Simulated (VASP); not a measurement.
Method: PBEsol GGA, VASP's PBE PAW potentials (set 64) (plane waves; VASP 6.6.1).

VASP ran on this input.

File KPOINTS:
```
Automatic
0
Gamma
 6 6 4
```

POSCAR:
```
SiO2
1
    5.0158888756    -0.0000000000    -0.0000000000
    0.0000000000     5.0158888756     0.0000000000
   -0.0000000000     0.0000000000     6.9762646299
Si O
4 8
Direct
  0.6991451679   0.6991451679   0.5000000000
  0.8008548321   0.1991451679   0.7500000000
  0.3008548321   0.3008548321   0.0000000000
  0.1991451679   0.8008548321   0.2500000000
  0.8933911481   0.7613632127   0.3196193234
  0.7386367873   0.3933911481   0.5696193234
  0.1066088519   0.2386367873   0.8196193234
  0.2613632127   0.6066088519   0.0696193234
  0.3933911481   0.7386367873   0.4303806766
  0.2386367873   0.1066088519   0.1803806766
  0.6066088519   0.2613632127   0.9303806766
  0.7613632127   0.8933911481   0.6803806766
```

INCAR:
```
! general
SYSTEM =SiO2
PREC   =Accurate
ENCUT  =520
LREAL  =.False.
LASPH  =.True.
NBANDS =117

! electronic loop
EDIFF  =1E-7
NELM   =100
ALGO   =Normal

! smearing
ISMEAR =0
SIGMA  =0.01

! functional
GGA    =PS

! output
LWAVE  =.False.
LCHARG =.False.
NEDOS  =1001

! other
LOPTICS=.True.
CSHIFT =0.1
```

POTCAR, in this order: Si O (PBE.64 set). Program: vasp_std.

What VASP printed:

### OSZICAR
```
       N       E                     dE             d eps       ncg     rms          rms(c)
DAV:   1     0.285034870756E+03    0.28503E+03   -0.27142E+04  7028   0.497E+02
DAV:   2    -0.956965743336E+02   -0.38073E+03   -0.36465E+03  8416   0.161E+02
DAV:   3    -0.110379721548E+03   -0.14683E+02   -0.14506E+02  8360   0.265E+01
DAV:   4    -0.110488814727E+03   -0.10909E+00   -0.10907E+00  8272   0.239E+00
DAV:   5    -0.110489733220E+03   -0.91849E-03   -0.91848E-03  8240   0.202E-01    0.284E+01
DAV:   6    -0.987996358040E+02    0.11690E+02   -0.11987E+01  7568   0.115E+01    0.144E+01
DAV:   7    -0.987276277628E+02    0.72008E-01   -0.10326E+00  8272   0.218E+00    0.497E+00
DAV:   8    -0.986804381648E+02    0.47190E-01   -0.44732E-02  7960   0.661E-01    0.194E+00
DAV:   9    -0.986862731403E+02   -0.58350E-02   -0.23637E-02  7744   0.429E-01    0.338E-01
DAV:  10    -0.986902746077E+02   -0.40015E-02   -0.19761E-03  8128   0.955E-02    0.683E-02
DAV:  11    -0.986906339803E+02   -0.35937E-03   -0.18860E-04  8200   0.412E-02    0.429E-02
DAV:  12    -0.986906572224E+02   -0.23242E-04   -0.22269E-05  8248   0.105E-02    0.187E-02
DAV:  13    -0.986906620916E+02   -0.48692E-05   -0.60302E-06  7832   0.711E-03    0.224E-03
DAV:  14    -0.986906625413E+02   -0.44970E-06   -0.31089E-07  8344   0.139E-03    0.196E-03
DAV:  15    -0.986906625423E+02   -0.10550E-08   -0.35418E-08  6984   0.487E-04
   1 F= -.98690663E+02 E0= -.98690663E+02  d E =-.152421E-19
 imaginary and real dielectric function
```

File OUTCAR:
```
------------------------ aborting loop because EDIFF is reached ----------------------------------------
  FORCE on cell =-STRESS in cart. coord.  units (eV):
  Direction    XX          YY          ZZ          XY          YZ          ZX
  --------------------------------------------------------------------------------------
  Total       -0.0062610     -0.0062610      0.0189853      0.0000000      0.0000000     -0.0000000
  in kB       -0.0571523     -0.0571523      0.1733047      0.0000000      0.0000000     -0.0000000
  external PRESSURE =       0.0196667 kB  Pullay stress =       0.0000000 kB
  volume of cell :      175.52
      direct lattice vectors                 reciprocal lattice vectors
     5.015888876  0.000000000  0.000000000     0.199366458  0.000000000  0.000000000
     0.000000000  5.015888876  0.000000000     0.000000000  0.199366458  0.000000000
     0.000000000  0.000000000  6.976264630     0.000000000  0.000000000  0.143343186
 POSITION                                       TOTAL-FORCE (eV/Angst)
 -----------------------------------------------------------------------------------
      3.50683      3.50683      3.48813         0.013926      0.013926     -0.000000
      4.01700      0.99889      5.23220        -0.013926      0.013926     -0.000000
      1.50905      1.50905      0.00000        -0.013926     -0.013926     -0.000000
      0.99889      4.01700      1.74407         0.013926     -0.013926     -0.000000
      4.48115      3.81891      2.22975         0.005448     -0.003409      0.009708
      3.70492      1.97321      3.97382         0.003409      0.005448      0.009708
      0.53474      1.19698      5.71788        -0.005448      0.003409      0.009708
      1.31097      3.04268      0.48568        -0.003409     -0.005448      0.009708
      1.97321      3.70492      3.00245         0.005448      0.003409     -0.009708
      1.19698      0.53474      1.25838         0.003409     -0.005448     -0.009708
      3.04268      1.31097      6.49058        -0.005448     -0.003409     -0.009708
      3.81891      4.48115      4.74652        -0.003409      0.005448     -0.009708
 -----------------------------------------------------------------------------------
    total drift:                                0.000000     -0.000000      0.000000
  FREE ENERGIE OF THE ION-ELECTRON SYSTEM (eV)
  ---------------------------------------------------
  free  energy   TOTEN  =       -98.6906625423 eV

  energy  without entropy=      -98.6906625423  energy(sigma->0) =      -98.69066254

 plasma frequency squared (from intraband transitions) (eV^2)
  --------------------------------------------------------------------------------------
       0.000       0.000       0.000
       0.000       0.000       0.000
       0.000       0.000       0.000

 plasma frequency squared (from interband transitions, int dw w eps(2)(w)) (eV^2)
  --------------------------------------------------------------------------------------
     318.280       0.000       0.000       0.000       0.000       0.000
       0.000      -0.000     318.280       0.000      -0.000      -0.000
       0.000      -0.000      -0.000       0.000     321.306       0.000
```
(Selected blocks of OUTCAR.)

The structure comes from a computed database's SiO2 entry (P4_12_12), a phase known from measurement. It was relaxed first.
